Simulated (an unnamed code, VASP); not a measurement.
## Si24H9Cl (Si(100), buckled dimers) in two plane-wave programs

Wanted: the spread between two codes on one cell, functional and k mesh.

Program: the unnamed code. Level of theory: plane waves, with VASP 6.6.1 beside it; single point at PBE. Results are calculated unless marked as measured.

## (1) Set-up

The cell holds 34 atoms: 24 Si, 9 H and 1 Cl. Its edges and angles: a = 7.707 Å, b = 7.707 Å, c = 26.295 Å, α = 90.0°, β = 90.0°, γ = 90.0°. It derives from Si. As first built, before any earlier steps moved the atoms (in the runner's words): six layers of Si with buckled dimers on top and H below. Vacuum lies along c.

## (2) VASP: single point, PBE

With cell and atoms fixed, the geometry can't cause a difference; cores, projectors, grids and the points listed under the comparison can.

Lines of VASP's logs that name or quote its potential files are left out.

File INCAR:

```
SYSTEM = Si24H9Cl
PREC = Normal
ENCUT = 300
EDIFF = 1E-05
NELM = 120
ISMEAR = 0
SIGMA = 0.05
LREAL = Auto
ALGO = Fast
GGA = PE
NBANDS = 80
LORBIT = 11
LWAVE = .FALSE.
LCHARG = .FALSE.
KPAR = 4
NCORE = 2
IDIPOL = 3
LDIPOL = .TRUE.
DIPOL = 0.5 0.5 0.428
ISYM = 0
```

File POSCAR:

```
Si24H9Cl
1.0
    7.7074639149      0.0000000000      0.0000000000
    0.0000000000      7.7074639149      0.0000000000
    0.0000000000      0.0000000000     26.2952480000
Si H Cl
24 9 1
Direct
    0.0000000000      0.0000000000      0.3233576700
    0.5000000000      0.0000000000      0.3233576700
    0.0000000000      0.5000000000      0.3233576700
    0.5000000000      0.5000000000      0.3233576700
    0.2500000000      0.0000000000      0.3751731100
    0.7500000000      0.0000000000      0.3751731100
    0.2500000000      0.5000000000      0.3751731100
    0.7500000000      0.5000000000      0.3751731100
    0.2500000390      0.2487870185      0.4240581037
    0.7500000929      0.2512231894      0.4239414827
    0.2499999809      0.7488713105      0.4293502817
    0.7499999265      0.7510182238      0.4293605180
    0.0000768898      0.2504679988      0.4737571241
    0.4999227408      0.2504678858      0.4737570600
    0.0000123035      0.7502222158      0.4828853724
    0.4999875901      0.7502221603      0.4828853867
    0.0149371671      0.0123264299      0.5312076103
    0.4850629363      0.0123265611      0.5312075947
    0.9851128797      0.4879622837      0.5313277006
    0.5148871221      0.4879620954      0.5313276640
    0.2500000071      0.0796709509      0.5872478449
    0.7499999894      0.1269397161      0.5595970766
    0.2499998435      0.3732635626      0.5599456921
    0.7499999033      0.4194120714      0.5872945386
    0.0000000000      0.1430561400      0.2852226400
    0.0000000000      0.8569438600      0.2852226400
    0.5000000000      0.1430561400      0.2852226400
    0.5000000000      0.8569438600      0.2852226400
    0.0000000000      0.6430561400      0.2852226400
    0.0000000000      0.3569438600      0.2852226400
    0.5000000000      0.6430561400      0.2852226400
    0.5000000000      0.3569438600      0.2852226400
    0.2500004929      0.5023194261      0.7344777559
    0.2500016743      0.3812416422      0.7004158451
```

File KPOINTS:

```
Automatic mesh
0
Gamma
3 3 1
0 0 0
```

PAW data sets: Si, H and Cl (PBE family, release 64).

Command:

```console
> mpirun -np 8 vasp_std
```

Numbers of over 12 decimals in the logs are rounded to 6 here.

The log of the run:

```text
[banner, memory and clock lines left out]
running    8 mpi-ranks, on    1 nodes
[...]
LDA part: xc-table for (Slater+PW92), standard interpolation
 POSCAR, INCAR and KPOINTS ok, starting setup
[...]
entering main loop
       N       E                     dE             d eps       ncg     rms          rms(c)
DAV:   1     0.435740740787E+03    0.43574E+03   -0.27532E+04   832   0.662E+02
DAV:   2    -0.106926587420E+03   -0.54267E+03   -0.52029E+03  1112   0.163E+02
DAV:   3    -0.160183466974E+03   -0.53257E+02   -0.52549E+02   912   0.514E+01
DAV:   4    -0.161996017497E+03   -0.18126E+01   -0.18058E+01  1104   0.114E+01
[...]
RMM:  22    -0.156525036631E+03   -0.10195E-04   -0.67363E-07   492   0.241E-03    0.772E-04
RMM:  23    -0.156525047997E+03   -0.11367E-04   -0.70986E-07   468   0.241E-03    0.474E-04
RMM:  24    -0.156525048702E+03   -0.70506E-06   -0.57314E-08   388   0.202E-03
   1 F= -.15652505E+03 E0= -.15652504E+03  d E =-.108944E-04
```

OUTCAR, selected parts (step 2):

```text
  Total       -0.7971483      9.5238594     -3.3448459      0.0000016      0.1347610      0.0000755
  in kB       -0.8176161      9.7683967     -3.4307291      0.0000016      0.1382211      0.0000774
  external PRESSURE =       1.8400172 kB  Pullay stress =       0.0000000 kB

 POSITION                                       TOTAL-FORCE (eV/Angst)
 -----------------------------------------------------------------------------------
      0.00000      0.00000      8.50277         0.002853     -0.155786     -0.346435
      3.85373      0.00000      8.50277        -0.002855     -0.155785     -0.346437
      0.00000      3.85373      8.50277        -0.001386      0.157007     -0.346653
      3.85373      3.85373      8.50277         0.001385      0.157008     -0.346652
      1.92687      0.00000      9.86527        -0.000001     -0.467469     -0.359669
      5.78060      0.00000      9.86527         0.000006     -0.319394     -0.339393
      1.92687      3.85373      9.86527         0.000001      0.300945     -0.336108
      5.78060      3.85373      9.86527         0.000000      0.477626     -0.374589
      1.92687      1.91752     11.15071        -0.000028      0.009478     -0.068661
      5.78060      1.93629     11.14765        -0.000021     -0.004399     -0.009122
      1.92687      5.77190     11.28987        -0.000003      0.002496     -0.017590
      5.78060      5.78845     11.29014         0.000005      0.006127     -0.018306
      0.00059      1.93047     12.45756        -0.017423     -0.015245      0.168046
      3.85314      1.93047     12.45756         0.017474     -0.015238      0.168059
[...]
-----------------------------------------------------------------------------------
    total drift:                                0.000028      0.013058      0.095240

  FREE ENERGIE OF THE ION-ELECTRON SYSTEM (eV)
  ---------------------------------------------------
  free  energy   TOTEN  =      -156.5250487024 eV

  energy  without entropy=     -156.5250378081  energy(sigma->0) =     -156.52504326

[... 3 further parts left out ...]
[key lines of the parts left out:]
E-fermi :  -1.3649
```

## (3) the unnamed code: single point, PBE

The unnamed code runs on its default PAW (the set named soft_2) files.

The same cell, functional, mesh and smearing now go to the unnamed code, which takes its cutoff from its data sets.

File input.yaml:

```yaml
crystal:
  lattice:
    - [7.7074639149, 0.0, 0.0]
    - [0.0, 7.7074639149, 0.0]
    - [0.0, 0.0, 26.295248]
  atoms:
    - { symbol: Si, position: [0.0, 0.0, 0.32335767] }
    - { symbol: Si, position: [0.5, 0.0, 0.32335767] }
    - { symbol: Si, position: [0.0, 0.5, 0.32335767] }
    - { symbol: Si, position: [0.5, 0.5, 0.32335767] }
    - { symbol: Si, position: [0.25, 0.0, 0.37517311] }
    - { symbol: Si, position: [0.75, 0.0, 0.37517311] }
    - { symbol: Si, position: [0.25, 0.5, 0.37517311] }
    - { symbol: Si, position: [0.75, 0.5, 0.37517311] }
    - { symbol: Si, position: [0.250000039, 0.2487870185, 0.4240581037] }
    - { symbol: Si, position: [0.7500000929, 0.2512231894, 0.4239414827] }
    - { symbol: Si, position: [0.2499999809, 0.7488713105, 0.4293502817] }
    - { symbol: Si, position: [0.7499999265, 0.7510182238, 0.429360518] }
    - { symbol: Si, position: [7.68898e-05, 0.2504679988, 0.4737571241] }
    - { symbol: Si, position: [0.4999227408, 0.2504678858, 0.47375706] }
    - { symbol: Si, position: [1.23035e-05, 0.7502222158, 0.4828853724] }
    - { symbol: Si, position: [0.4999875901, 0.7502221603, 0.4828853867] }
    - { symbol: Si, position: [0.0149371671, 0.0123264299, 0.5312076103] }
    - { symbol: Si, position: [0.4850629363, 0.0123265611, 0.5312075947] }
    - { symbol: Si, position: [0.9851128797, 0.4879622837, 0.5313277006] }
    - { symbol: Si, position: [0.5148871221, 0.4879620954, 0.531327664] }
    - { symbol: Si, position: [0.2500000071, 0.0796709509, 0.5872478449] }
    - { symbol: Si, position: [0.7499999894, 0.1269397161, 0.5595970766] }
    - { symbol: Si, position: [0.2499998435, 0.3732635626, 0.5599456921] }
    - { symbol: Si, position: [0.7499999033, 0.4194120714, 0.5872945386] }
    - { symbol: H, position: [0.0, 0.14305614, 0.28522264] }
    - { symbol: H, position: [0.0, 0.85694386, 0.28522264] }
    - { symbol: H, position: [0.5, 0.14305614, 0.28522264] }
    - { symbol: H, position: [0.5, 0.85694386, 0.28522264] }
    - { symbol: H, position: [0.0, 0.64305614, 0.28522264] }
    - { symbol: H, position: [0.0, 0.35694386, 0.28522264] }
    - { symbol: H, position: [0.5, 0.64305614, 0.28522264] }
    - { symbol: H, position: [0.5, 0.35694386, 0.28522264] }
    - { symbol: H, position: [0.2500004929, 0.5023194261, 0.7344777559] }
    - { symbol: Cl, position: [0.2500016743, 0.3812416422, 0.7004158451] }
hamiltonian:
  xc: pbe
  pseudopotentials: { kind: paw }
kpoints:
  mp_grid: { grid: [3, 3, 1] }
scf:
  occupations: { method: gaussian, width: 0.05 }
  n_extra_bands: 12
efield:
  axis: 3
  dipole_correction: true
  ramp_width: 0.04
output:
  forces: true
  eigenvalues: true
```

Command:

```console
> dft run input.yaml --threads 8 --pin off --max-ram 18432MiB --backend cpu --events-out ev --progress --plain --runs-dir out
```

The log of the run:

```text
Warning: the atoms were moved onto the symmetric positions of the space group found under crystal.symmetry.tolerance 1.0e-5 (fractional; no operation is sought that the atoms, as they stand in a round, miss by more than twice it, and no atom is moved by as much as it), and the run uses the moved positions. Before a round's move an operation carried an atom to 2.51e-5 Å from where it should land, the largest such dist [...]
scf.n_extra_bands = 12 over 56 filled bands (N_el = 112.0): the run solves 68 bands
Engine: dft, aarch64-unknown-linux-gnu
Pseudopotentials: kind: paw
Pseudopotential: Si, paw, valence charge 4, recommended cutoff 420 eV (normal), Si.paw
Pseudopotential: H, paw, valence charge 1, recommended cutoff 420 eV (normal), H.paw
Pseudopotential: Cl, paw, valence charge 7, recommended cutoff 420 eV (normal), Cl.paw
Functional definition: PBE
  parameter kappa = 0.804
  parameter beta = 0.066725
  exchange = pbe_x(kappa = kappa, mu = beta*pi^2/3)
  correlation = pbe_c(beta = beta)
Crystal: 34 atoms, lattice volume = 1562.069 Å³
Basis set: ecut = 420 eV, 30475 PW (Γ), exchange–correlation on 108×108×360 points (8 copies of the dense FFT grid, shifted against one another)
Bands: 68, of which v1, the nominal top of the filled ones, is band 56 counted from 1 (55 counted from 0)
Symmetry: 2 space group operations
Space group: Pm (ITA 6), of the structure as read, at distance tolerance 1.2e-4 Å
k-points: 4 of 9 (time reversal used)
Non-local potential: Si, projectors of the file, l = 0: 2, l = 1: 2, l = 2: 2
Non-local potential: H, projectors of the file, l = 0: 2, l = 1: 1
Non-local potential: Cl, projectors of the file, l = 0: 2, l = 1: 2, l = 2: 2
PAW form: soft (Blöchl's): semilocal exchange-correlation on the pseudo side does not see the compensation charge
PAW one-centre angular grid: Si, 110 points (default); XC on 64 Gauss nodes
PAW one-centre angular grid: H, 110 points (default); XC on 64 Gauss nodes
PAW one-centre angular grid: Cl, 110 points (default); XC on 64 Gauss nodes
Initial density: superposition of atomic densities (neutral atoms: chi_scale 0, normalization atom), corrected by the library's trained network
Initial wavefunctions: pseudopotential atomic-orbital guess
Functional: x = pbe(κ = 0.804, μ = 0.219515), c = pbe(β = 0.066725)
SCF iter   1: F=—  HF=-16476.029083 eV  |F-HF|=—  |Δ(HF+E_count)|=         —  Δρ=2.28e-3  dr2=3.30e-1  ethr=1.77e-3  p=-0.112 e·Å  D=-1.29e-2 V/Å  ΔV_dip=0.34 eV  dr2_dipole=9.01e-2  V_vac-E_F(+/−)=4.93/4.59 eV  ⟨swp⟩=9.0  Hψ=1571  notcnv=0  defer=1
efield: sawtooth ramp at fractional position 0.9899 (placed from the atoms, in the widest stretch of the axis that holds none; the zero of the levels goes with the place), width 0.0400; the density the first Hamiltonian is built on has a dipole p = -0.112 e·Å; the dipole correction subtracts the counter field D = -1.29e-2 V/Å, which shifts the + side's vacuum level by +0.34 eV against the − side's; the planar-averaged density in the ramp window peaks in size at 1.9e-5 e/Å³
preconditioner: auto → Resta (q_TF=auto, 1.759 Å⁻¹)  ε∞=3.1  [insulator: Δε(μ)=0.343 eV  Ē_g=6.835 eV  σ=0.050 eV  W_gap=1.00  n_scr=130 (ndim 8)  ℏωp=9.9 eV  f_vac=0.560  D(μ)=0.00/eV (n_scr^D=0)  ε∞_Penn≈3.1  vacuum switching on, ρ_ref=3.4e-3 e/Å³]
SCF iter   2: F=—  HF=-16475.993432 eV  |F-HF|=—  |Δ(HF+E_count)|=   3.57e-2  Δρ=1.26e-3  dr2=1.59e-1  ethr=2.95e-4  p=0.133 e·Å  D=1.55e-2 V/Å  ΔV_dip=-0.41 eV  dr2_dipole=3.54e-2  V_vac-E_F(+/−)=4.69/5.10 eV  ⟨swp⟩=4.5  Hψ=502  notcnv=0  defer=30
SCF iter   3: F=—  HF=-16475.980155 eV  |F-HF|=—  |Δ(HF+E_count)|=   1.33e-2  Δρ=7.36e-4  dr2=2.39e-2  ethr=1.42e-4  p=0.055 e·Å  D=6.34e-3 V/Å  ΔV_dip=-0.17 eV  dr2_dipole=8.78e-3  V_vac-E_F(+/−)=4.70/4.86 eV  ⟨swp⟩=3.2  Hψ=377  notcnv=0  defer=30
SCF iter   4: F=—  HF=-16475.979503 eV  |F-HF|=—  |Δ(HF+E_count)|=   6.51e-4  Δρ=3.94e-4  dr2=7.66e-3  ethr=2.13e-5  p=0.119 e·Å  D=1.38e-2 V/Å  ΔV_dip=-0.36 eV  dr2_dipole=1.26e-4  V_vac-E_F(+/−)=4.57/4.93 eV  ⟨swp⟩=2.0  Hψ=378  notcnv=0  defer=30
SCF iter   5: F=—  HF=-16475.979326 eV  |F-HF|=—  |Δ(HF+E_count)|=   1.77e-4  Δρ=1.22e-4  dr2=4.95e-4  ethr=6.84e-6  p=0.135 e·Å  D=1.56e-2 V/Å  ΔV_dip=-0.41 eV  dr2_dipole=4.37e-7  V_vac-E_F(+/−)=4.53/4.94 eV  ⟨swp⟩=2.5  Hψ=411  notcnv=0  defer=30
SCF iter   6: F=—  HF=-16475.979461 eV  |F-HF|=—  |Δ(HF+E_count)|=   1.35e-4  Δρ=4.02e-5  dr2=3.99e-5  ethr=4.42e-7  p=0.139 e·Å  D=1.61e-2 V/Å  ΔV_dip=-0.42 eV  dr2_dipole=3.56e-7  V_vac-E_F(+/−)=4.51/4.93 eV  ⟨swp⟩=2.2  Hψ=445  notcnv=0  defer=30
SCF iter   7: F=—  HF=-16475.979713 eV  |F-HF|=—  |Δ(HF+E_count)|=   2.52e-4  Δρ=1.10e-5  dr2=5.56e-6  ethr=3.56e-8  p=0.140 e·Å  D=1.62e-2 V/Å  ΔV_dip=-0.43 eV  dr2_dipole=2.07e-8  V_vac-E_F(+/−)=4.51/4.93 eV  ⟨swp⟩=2.0  Hψ=405  notcnv=0  defer=30
SCF iter   8: F=—  HF=-16475.979714 eV  |F-HF|=—  |Δ(HF+E_count)|=   1.50e-6  Δρ=3.83e-6  dr2=4.41e-7  ethr=4.96e-9  p=0.140 e·Å  D=1.62e-2 V/Å  ΔV_dip=-0.43 eV  dr2_dipole=1.36e-8  V_vac-E_F(+/−)=4.51/4.93 eV  ⟨swp⟩=2.0  Hψ=400  notcnv=0  defer=30
SCF iter   9: F=-16475.979715 eV  HF=-16475.979715 eV  |F-HF|=8.20e-9  |Δ(HF+E_count)|=   3.02e-7  Δρ=1.08e-6  dr2=5.37e-8  ethr=8.93e-11  p=0.140 e·Å  D=1.62e-2 V/Å  ΔV_dip=-0.43 eV  dr2_dipole=3.48e-10  V_vac-E_F(+/−)=4.51/4.93 eV  ⟨swp⟩=18.2  Hψ=1705  notcnv=0
SCF 1 converged in 9 iterations: F = -16475.979715 eV  dr2 = 5.37e-8
  greatest PAW one-centre occupation: 0.909 electrons in one spin orbital (limit 2), on the Cl atom at site 33 (counted from 0), in its partial waves of l = 0
SCF converged after 9 iterations
Free energy (F): -16475.979715 eV
Harris-Foulkes:  -16475.979715 eV  (|F-HF|=8.20e-9)
Internal energy: -16475.979699 eV  (E = F + TS)
E sigma→0 (E₀):  -16475.979707 eV
Entropy (-TS):   -0.000016 eV (-0.000 meV/atom)
Fermi energy:    -1.174277 eV
Dipole field:    D = 0.016230 V/Å  (p = 0.140108 e·Å, saw-weighted, corrected)
Work function:   Φ+ = 4.5074 eV   Φ− = 4.9343 eV
Levels:          The Fermi level and band energies are counted from a zero that moves with the ramp; work functions are not
--- Per-component energies (eV) ---
  E_band       = -688.214723
  E_kinetic    = 1240.317746
  E_local      = -32763.598167  (includes V_loc(G=0)·N_el)
  E_nonlocal   = 666.532485
  E_hartree    = 15781.928935
  E_xc         = -1504.763535
  E_vxc        = -1337.016925  (∫ρ·V_xc dr)
  E_paw        = -12969.425794  (= ΣΔE_a)
  E_vpaw       = -60.802878  (= ΣTr[D̂ρ^β])
  E_aug_tail   = -0.010807  (compensation charges beyond the density's cutoff)
  E_efield     = 0.001137  (sawtooth field / dipole correction)
  E_vefield    = 2.499338  (∫n·V_field dr)
  E_ewald      = 13073.038301
  E_smearing   = -0.000016  (= −TS)
  E_closure    = -0.000000  (closes the sum)
  Σ components = -16475.979715   (vs F -16475.979715, Δ=0.00e0)
--- Forces (eV/Å), atoms counted from 1 ---
  atom   1  Si     0.00284601    -0.15468929    -0.38209761
  atom   2  Si    -0.00284601    -0.15468929    -0.38209761
  atom   3  Si    -0.00130958     0.15669011    -0.38228553
  atom   4  Si     0.00130958     0.15669011    -0.38228553
  atom   5  Si     0.00000000    -0.46642654    -0.36076026
  atom   6  Si     0.00000000    -0.31855383    -0.34087352
  atom   7  Si     0.00000000     0.30079411    -0.33766536
  atom   8  Si     0.00000000     0.47732613    -0.37568871
  atom   9  Si     0.00000000     0.00524736    -0.06685017
  atom  10  Si     0.00000000     0.00064568    -0.00917827
  atom  11  Si     0.00000000    -0.00030971    -0.02449956
  atom  12  Si     0.00000000     0.00915025    -0.02496566
  atom  13  Si    -0.01683045    -0.01377384     0.16663940
  atom  14  Si     0.01683045    -0.01377384     0.16663940
  atom  15  Si    -0.00258982    -0.01339374     0.04175326
  atom  16  Si     0.00258982    -0.01339374     0.04175326
  atom  17  Si    -0.01585261     0.01814304     0.07949749
  atom  18  Si     0.01585261     0.01814304     0.07949749
  atom  19  Si     0.02126319    -0.01506478     0.08510709
  atom  20  Si    -0.02126319    -0.01506478     0.08510709
  atom  21  Si     0.00000000     0.05673329     0.04776840
  atom  22  Si     0.00000000     0.13330355    -0.08014229
  atom  23  Si     0.00000000    -0.10496243    -0.05592351
  atom  24  Si     0.00000000    -0.06297159     0.04802006
  atom  25  H      0.00521239     0.10569916     0.31287571
  atom  26  H     -0.01121483    -0.08645152     0.28156190
  atom  27  H     -0.00521239     0.10569916     0.31287571
  atom  28  H      0.01121483    -0.08645152     0.28156190
  atom  29  H      0.01082537     0.08621299     0.28091749
  atom  30  H     -0.00516363    -0.10561294     0.31283276
  atom  31  H     -0.01082537     0.08621299     0.28091749
  atom  32  H      0.00516363    -0.10561294     0.31283276
  atom  33  H      0.00000000    -0.00760215    -0.04803068
  atom  34  Cl     0.00000000     0.02206025     0.03520091
  max |Σ_I F_I| component: 4.72e-5 eV/Å
--- Band table (eV) ---
  k-point 0: bands = [... 52 lower, -1.8330, -1.7921, -1.5625, -1.5548, -1.0515, -0.2225, -0.1415, -0.0556, ... 8 higher]
  k-point 1: bands = [... 52 lower, -1.8157, -1.6388, -1.5115, -1.4488, -0.9341, -0.2096, 0.3581, 0.5186, ... 8 higher]
  k-point 2: bands = [... 52 lower, -1.9174, -1.8496, -1.7310, -1.3964, -0.4292, -0.2925, 0.3597, 0.5485, ... 8 higher]
  k-point 3: bands = [... 52 lower, -2.2806, -2.2368, -1.6016, -1.3097, -0.2638, -0.0928, 0.6644, 0.8580, ... 8 higher]
```

It took 14 s on 8 threads of Arm Neoverse N1, shared host; peak memory 2.4 GiB; 1.7 min of CPU time.

## (4) Comparison

Known differences besides the potentials themselves: the cutoff is 420 eV in the unnamed code and 300 eV in VASP (PREC = Normal, projectors in real space); VASP leaves aspherical gradient terms in its spheres out (LASPH is not set), the unnamed code keeps them. Total energies have different zeros and are not compared.

Compared:

```
              quantity  unnamed  VASP  difference
gap on the k mesh (eV)   0.258  0.265      -0.007
```

Forces on 8 of the 34 atoms, those with the largest forces and the largest differences (eV/Å; atoms numbered as in POSCAR):

```
atom         unnamed x, y, z            VASP x, y, z
 Si1   0.003, -0.155, -0.382   0.003, -0.156, -0.346
 Si2  -0.003, -0.155, -0.382  -0.003, -0.156, -0.346
 Si3   -0.001, 0.157, -0.382   -0.001, 0.157, -0.347
 Si4    0.001, 0.157, -0.382    0.001, 0.157, -0.347
 Si5   0.000, -0.466, -0.361   0.000, -0.467, -0.360
 Si6   0.000, -0.319, -0.341   0.000, -0.319, -0.339
 Si7    0.000, 0.301, -0.338    0.000, 0.301, -0.336
 Si8    0.000, 0.477, -0.376    0.000, 0.478, -0.375
```

The forces differ by 10 meV/Å r.m.s., which is 6.4 % of the r.m.s. force of 0.16 eV/Å (both taken over all components). A gap on the mesh is an upper bound, since the band edges may lie between its points.

## (5) Results

```yaml
r_m_s_force_difference_single_point_pbe: 10 meV/Å
```

What this shows: The r.m.s. force difference is 10 meV/Å (single point, PBE), within the 12 meV/Å picked in this series as the mark of a large difference. How closely two codes agree says nothing of how well the functional describes the real material.

[Lines on the potential files, build, host, timing and source positions are cut from VASP's logs without a mark.]

[Logs are printed without paths, hosts, clocks, repeated set-up lines and the standing remarks that a program may print on its own settings, such as how far it seeks lower states.]

[Hosts, paths, dates, database ids (printed as entryN), source tags and the programs' standing remarks are cut or masked in the printed files.]
